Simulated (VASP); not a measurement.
# LaMg2Be4N4F3 (an interface model) in VASP: notebook, part 2 of 2

VASP 6.6.1. The steps go on from the part before.

### Step 3. Single point, PBE

Input file INCAR:

```
ALGO = Normal
EDIFF = 1E-7
ENCUT = 520
GGA = PE
ISIF = 2
ISMEAR = 1
LASPH = True
LCHARG = True
LELF = True
LREAL = False
LVHAR = True
LWAVE = False
NBANDS = 45
NELM = 100
PREC = Accurate
SIGMA = 0.15
```

Input file KPOINTS:

```
k-points
0
Gamma
  4 3 2
```

Input file POSCAR:

```
LaMg2Be4N4F3
1.0
    3.3816880000      0.0388240000     -0.0131060000
    0.9989830000      4.5644520000     -0.0066930000
   -0.0361420000     -0.0063080000      9.5279000000
Mg N Be F La
2 4 4 3 1
Direct
    0.1459257157      0.8385124100      0.1046396022
    0.6833900946      0.7493860761      0.4403473117
    0.5910364023      0.0978532185      0.1101325638
    0.2028215377      0.0254211021      0.3458693230
    0.6513163357      0.5160693255      0.2403884596
    0.2217592238      0.5336782083      0.5028765294
    0.6858168044      0.3685986885      0.0520248267
    0.2170952660      0.4141414212      0.3324579497
    0.8423965379      0.1863067912      0.2280609998
    0.1137139668      0.2131932763      0.5089263361
    0.3487443887      0.4548951074      0.8382268136
    0.9706333709      0.0835721653      0.6387138267
   -0.0083693528     -0.0786667458      0.8764240593
    0.6721810308      0.7465173189      0.7454384539
```

Potentials or basis: VASP PAW PBE potentials, release 64 (Mg, N, Be, F, La).

On the command line:

```console
$ cat potpaw_PBE.64/Mg/POTCAR potpaw_PBE.64/N/POTCAR potpaw_PBE.64/Be/POTCAR potpaw_PBE.64/F/POTCAR potpaw_PBE.64/La/POTCAR > POTCAR
$ mpirun -np 1 vasp_std > vasp.out
```

It took 83 s on 1 thread of AMD EPYC 9R45 (Zen 5), shared host; peak memory 0.3 GiB.

Results (log left out):

```yaml
Free_energy: -75.6533 eV
Pressure: 17.7 GPa
Largest_force: 5.585 eV/Å
Band_gap_on_the_k_mesh: 0.12 eV, direct
```

Forces on the atoms (eV/Å):
```
Mg   1.740 -1.466  0.864
Mg  -1.012  0.838 -3.223
N   -1.331 -2.500 -3.840
N   -1.547  3.412  1.464
N    0.806  1.418 -0.897
N   -0.057 -1.264  2.032
Be  -0.568  1.196  1.270
Be   1.298 -0.367 -0.898
Be  -0.182 -0.496  4.591
Be   0.326  0.378 -2.099
F   -0.975 -2.404  0.834
F    0.522  0.819  0.078
F    3.621  2.678  3.304
La  -2.641 -2.243 -3.481
```

Stress tensor (GPa, compression positive):
```
 9.38  0.22 -3.19
 0.22 28.82  0.87
-3.19  0.87 14.86
```

Levels at points of the mesh, in eV from the valence-band top:
| k point | band 30 | band 31 | band 32 | band 33 | band 34 | band 35 |
| --- | --- | --- | --- | --- | --- | --- |
| (0.00, 0.00, 0.00) | -1.02 | -0.29 | 0.00 | 0.12 | 0.83 | 1.66 |
| (0.50, 0.00, 0.00) | -1.54 | -0.91 | -0.71 | 1.17 | 1.38 | 1.46 |
| (0.00, 0.00, 0.50) | -1.00 | -0.36 | -0.01 | 0.45 | 0.66 | 1.64 |
| (0.50, 0.00, 0.50) | -1.57 | -0.89 | -0.72 | 1.05 | 1.33 | 1.51 |

Caveat: the k mesh is coarse (spacing up to 0.48 Å⁻¹), so the values aren't converged; so large a pressure means that the cell lies far from this level's equilibrium, or that cutoff or potentials fall short; spin-orbit coupling is left out, which moves the levels of the heavy elements. Expect the measured gap to be larger: semilocal functionals such as PBE lack the derivative discontinuity.

### Step 4. Single point, PBE

Input file INCAR:

```
SYSTEM = LaMg2Be4N4F3
PREC = Accurate
ENCUT = 520
EDIFF = 1E-7
ISMEAR = 1
SIGMA = 0.15
LREAL = .False.
LASPH = .True.
NELM = 100
ALGO = Normal
ISIF = 2
LWAVE = .False.
LCHARG = .True.
GGA = PE
LELF = .True.
LVHAR = .True.
NBANDS = 45
```

Input file KPOINTS:

```
Automatic mesh
0
Gamma
  4 3 2
  0 0 0
```

Input file POSCAR:

```
LaMg2Be4N4F3
1.0
    3.3816880000      0.0388240000     -0.0131060000
    0.9989830000      4.5644520000     -0.0066930000
   -0.0361420000     -0.0063080000      9.5279000000
Mg N Be F La
2 4 4 3 1
Direct
    0.1342528161      0.8622369028      0.1002198248
    0.6895615221      0.7295739149      0.4332041091
    0.5598323118      0.0627498548      0.1269229470
    0.1691207774      0.0471100542      0.3618462415
    0.6672219478      0.5373361160      0.2571550920
    0.2690471706      0.5768297387      0.5106438831
    0.6983278704      0.3544930516      0.0661698703
    0.2920205389      0.3752803240      0.3039681328
    0.8330175634      0.2151212654      0.2512308415
    0.0626912254      0.2361259804      0.4969289164
    0.3303193692      0.4646878710      0.8490490372
    1.0063843432      0.0790057847      0.6304657332
    0.0357477778     -0.0971502125      0.8610320516
    0.6631584673      0.7425818985      0.7436424034
```

On the command line:

```console
$ cat potpaw_PBE.64/Mg/POTCAR potpaw_PBE.64/N/POTCAR potpaw_PBE.64/Be/POTCAR potpaw_PBE.64/F/POTCAR potpaw_PBE.64/La/POTCAR > POTCAR
$ mpirun -np 1 vasp_std > vasp.out
```

Run time: 83 s. Hardware: 1 thread of AMD EPYC 9R45 (Zen 5), shared host; peak memory 0.29 GiB.

It converged, with:

```
Free energy            : -74.2546 eV
Pressure               : 21.0 GPa
Largest force          : 7.117 eV/Å
Band gap on the k mesh : 0.02 eV, indirect (least direct gap 0.05 eV)
```

Forces in eV/Å, atoms in the order of the input:
```
Mg   0.287 -2.262  0.724
Mg   1.189  3.016 -1.596
N    2.735  3.229 -2.551
N   -0.407  2.132 -1.234
N    0.155 -0.122 -4.142
N   -2.606 -3.831  2.086
Be  -1.847  0.045  1.249
Be  -0.876  1.016  1.647
Be  -0.174 -4.296  1.680
Be   1.609  1.230  0.553
F   -0.276 -3.646  1.149
F   -0.086  1.060  0.802
F    3.084  4.553  4.518
La  -2.787 -2.125 -4.887
```

Stress tensor (GPa, compression positive):
```
15.30 -2.34 -3.87
-2.34 29.07 -0.64
-3.87 -0.64 18.55
```

Levels at points of the mesh, in eV from the valence-band top:
```
           k point  band 30  band 31  band 32  band 33  band 34  band 35
(0.00, 0.00, 0.00)    -1.26    -0.73    -0.03     0.02     1.65     2.34
(0.50, 0.00, 0.00)    -1.56    -1.15    -0.19     1.15     1.98     2.19
(0.00, 0.00, 0.50)    -1.30    -0.76     0.00     0.28     1.58     2.24
(0.50, 0.00, 0.50)    -1.53    -1.10    -0.21     1.06     1.96     2.19
```

Caveat: the k mesh is coarse (spacing up to 0.48 Å⁻¹), so the values aren't converged; so large a pressure means that the cell lies far from this level's equilibrium, or that cutoff or potentials fall short; spin-orbit coupling is left out, which moves the levels of the heavy elements.

### Step 5. Molecular dynamics, PBE

Input file INCAR:

```
SYSTEM = LaMg2Be4N4F3
  PREC = Accurate
  ENCUT = 520
  EDIFF = 1E-5
  ISMEAR = 1
  SIGMA = 0.15
  LREAL = .False.
  LASPH = .True.
  NELM = 100
  ALGO = Fast
  ISIF = 2
  LWAVE = .False.
  LCHARG = .False.
  GGA = PE
  NBANDS = 45
  IBRION = 0
  NSW = 20
  POTIM = 1.5
  TEBEG = 2000.0
  TEEND = 2000.0
  ISYM = 0
  NELMIN = 4
  RANDOM_SEED = 425942 0 0
  MDALGO = 2
  SMASS = 0
```

KPOINTS is that of step 4.

Input file POSCAR:

```
LaMg2Be4N4F3
1.0
    3.3816880000      0.0388240000     -0.0131060000
    0.9989830000      4.5644520000     -0.0066930000
   -0.0361420000     -0.0063080000      9.5279000000
Mg N Be F La
2 4 4 3 1
Direct
    0.2143150000      0.7751960000      0.1199670000
    0.6472350000      0.7987030000      0.4237940000
    0.6230210000      0.0735020000      0.0496940000
    0.1902140000      0.0784340000      0.3400130000
    0.6501260000      0.5130880000      0.2075440000
    0.1170140000      0.5042510000      0.5252160000
    0.6648020000      0.4228390000      0.0494700000
    0.1758690000      0.4313910000      0.3303460000
    0.7317640000      0.1620800000      0.2474200000
    0.1613880000      0.1253310000      0.5046790000
    0.3666890000      0.3773880000      0.8212050000
    0.9182730000      0.1160200000      0.6509940000
    0.0193060000      0.0022390000      0.9293380000
    0.6843140000      0.7470760000      0.7461310000
```

On the command line:

```console
$ cat potpaw_PBE.64/Mg/POTCAR potpaw_PBE.64/N/POTCAR potpaw_PBE.64/Be/POTCAR potpaw_PBE.64/F/POTCAR potpaw_PBE.64/La/POTCAR > POTCAR
$ mpirun -np 1 vasp_std > vasp.out
```

Run time: 15 min. Hardware: 1 thread of AMD EPYC 9R45 (Zen 5), shared host; peak memory 0.42 GiB.

Step by step:
| step | potential energy change (eV) | largest force (eV/Å) | pressure (GPa) | volume (Å³) | temperature (K) |
| --- | --- | --- | --- | --- | --- |
| 1 | 0.0000 | 5.6052 | 9.23 | 146.70 | 1949 |
| 2 | 0.3132 | 6.0739 | 8.95 | 146.70 | 1818 |
| 3 | 0.4339 | 6.1847 | 8.58 | 146.70 | 1752 |
| 4 | 0.3240 | 6.0246 | 8.16 | 146.70 | 1826 |
| 5 | 0.0087 | 5.9849 | 7.78 | 146.70 | 2025 |
| 6 | -0.4354 | 5.8345 | 7.62 | 146.70 | 2299 |
| 7 | -0.9040 | 6.5746 | 7.84 | 146.70 | 2580 |
| 8 | -1.3142 | 7.9714 | 8.48 | 146.70 | 2810 |
| 9 | -1.6605 | 8.8509 | 9.41 | 146.70 | 2974 |
| 10 | -1.9893 | 8.5235 | 10.44 | 146.70 | 3087 |
| 11 | -2.3321 | 6.9437 | 11.36 | 146.70 | 3162 |
| 12 | -2.7115 | 7.7597 | 12.04 | 146.70 | 3212 |
| 13 | -3.1669 | 8.0991 | 12.43 | 146.70 | 3253 |
| 14 | -3.7015 | 7.0761 | 12.56 | 146.70 | 3284 |
| 15 | -4.2447 | 6.8225 | 12.65 | 146.70 | 3266 |
| 16 | -4.7065 | 7.1070 | 12.90 | 146.70 | 3155 |
| 17 | -5.0043 | 6.7239 | 13.46 | 146.70 | 2924 |
| 18 | -5.0853 | 5.9439 | 14.34 | 146.70 | 2573 |
| 19 | -4.9696 | 5.6198 | 15.41 | 146.70 | 2150 |
| 20 | -4.7929 | 7.4591 | 16.26 | 146.70 | 1751 |

Caveat: the k mesh is coarse (spacing up to 0.48 Å⁻¹), so the values aren't converged.
